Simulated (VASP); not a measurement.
Method: LDA (Ceperley-Alder, Perdew-Zunger), VASP's LDA PAW potentials (set 64) (plane waves; VASP).

The input files of a VASP run:

### INCAR
```
SYSTEM = ZnF2
PREC = Accurate; ENCUT = 620; LREAL = .FALSE.
LASPH = .TRUE.
EDIFF = 1E-6; NELM = 100; ALGO = Normal
LMAXMIX = 4
ISMEAR = 0; SIGMA = 0.05
IBRION = 2; NSW = 40; ISIF = 3
EDIFFG = -0.02; PSTRESS = 200
LWAVE = .FALSE.; LCHARG = .FALSE.
```

File POSCAR:
```
ZnF2
1
    4.4169644407    -0.0000000000     0.0000000000
   -0.0000000000     4.4169644407     0.0000000000
    0.0000000000     0.0000000000     3.0358628274
Zn F
2 4
Direct
  0.0000000000   1.0000000000   0.0000000000
  0.5000000000   0.5000000000   0.5000000000
  0.3027307807   0.3027307807   0.0000000000
  0.8027307807   0.1972692193   0.5000000000
  0.1972692193   0.8027307807   0.5000000000
  0.6972692193   0.6972692193   1.0000000000
```

**KPOINTS**
```
kpoints
0
G
 5 5 7
0 0 0
```

POTCAR, in this order: Zn F (LDA.64 set). Program: vasp_std.

Output of the run:

File OSZICAR:
```
       N       E                     dE             d eps       ncg     rms          rms(c)
DAV:   1     0.668624577181E+03    0.66862E+03   -0.31024E+04  1512   0.272E+03
DAV:   2     0.446623786798E+02   -0.62396E+03   -0.59930E+03  1642   0.625E+02
DAV:   3    -0.272824900604E+02   -0.71945E+02   -0.71540E+02  1698   0.215E+02
DAV:   4    -0.289768334247E+02   -0.16943E+01   -0.16912E+01  1726   0.347E+01
DAV:   5    -0.289910472675E+02   -0.14214E-01   -0.14213E-01  1726   0.321E+00    0.201E+01
DAV:   6    -0.266086426826E+02    0.23824E+01   -0.69839E+00  2520   0.417E+01    0.131E+01
DAV:   7    -0.266522689432E+02   -0.43626E-01   -0.16965E+00  1530   0.100E+01    0.680E+00
DAV:   8    -0.266368782411E+02    0.15391E-01   -0.36617E-01  2315   0.120E+01    0.111E+00
DAV:   9    -0.266128065705E+02    0.24072E-01   -0.11080E-01  2499   0.109E+01    0.242E-01
DAV:  10    -0.266152175269E+02   -0.24110E-02   -0.24040E-02  1558   0.126E+00    0.178E-01
DAV:  11    -0.266146510726E+02    0.56645E-03   -0.20764E-03  2461   0.115E+00    0.303E-02
DAV:  12    -0.266147010307E+02   -0.49958E-04   -0.49462E-04  1621   0.173E-01    0.185E-02
DAV:  13    -0.266146951051E+02    0.59255E-05   -0.19530E-05  1821   0.120E-01    0.990E-03
DAV:  14    -0.266146943301E+02    0.77503E-06   -0.30032E-06  1440   0.147E-02
   1 F= -.19221206E+02 E0= -.19221206E+02  d E =-.192212E+02
```

### OUTCAR
```
------------------------ aborting loop because EDIFF is reached ----------------------------------------
  FORCE on cell =-STRESS in cart. coord.  units (eV):
  Direction    XX          YY          ZZ          XY          YZ          ZX
  --------------------------------------------------------------------------------------
  Total        7.3428200      7.3428200      7.3906308      0.0000000      0.0000000      0.0000000
  in kB      198.6293918    198.6293918    199.9227154      0.0000000      0.0000000      0.0000000
  external PRESSURE =      -0.9395003 kB  Pullay stress =     200.0000000 kB
  volume of cell :       59.23
      direct lattice vectors                 reciprocal lattice vectors
     4.416964441  0.000000000  0.000000000     0.226399830  0.000000000  0.000000000
     0.000000000  4.416964441  0.000000000     0.000000000  0.226399830  0.000000000
     0.000000000  0.000000000  3.035862827     0.000000000  0.000000000  0.329395647
 POSITION                                       TOTAL-FORCE (eV/Angst)
 -----------------------------------------------------------------------------------
      0.00000      0.00000      0.00000         0.000000      0.000000      0.000000
      2.20848      2.20848      1.51793         0.000000      0.000000      0.000000
      1.33715      1.33715      0.00000         0.000224      0.000224     -0.000000
      3.54563      0.87133      1.51793         0.000224     -0.000224      0.000000
      0.87133      3.54563      1.51793        -0.000224      0.000224     -0.000000
      3.07981      3.07981      0.00000        -0.000224     -0.000224      0.000000
 -----------------------------------------------------------------------------------
    total drift:                                0.000000      0.000000     -0.000000
  FREE ENERGIE OF THE ION-ELECTRON SYSTEM (eV)
  ---------------------------------------------------
  free  energy   TOTEN  =       -26.6146943301 eV

  energy  without entropy=      -26.6146943301  energy(sigma->0) =      -26.61469433
  enthalpy is  TOTEN    =       -19.2212064785 eV   P V=        7.3934878516

 reached required accuracy - stopping structural energy minimisation
```
(Selected blocks of OUTCAR.)

The compound is ZnF2 in the rutile structure. It was relaxed first under an external pressure of 20 GPa.
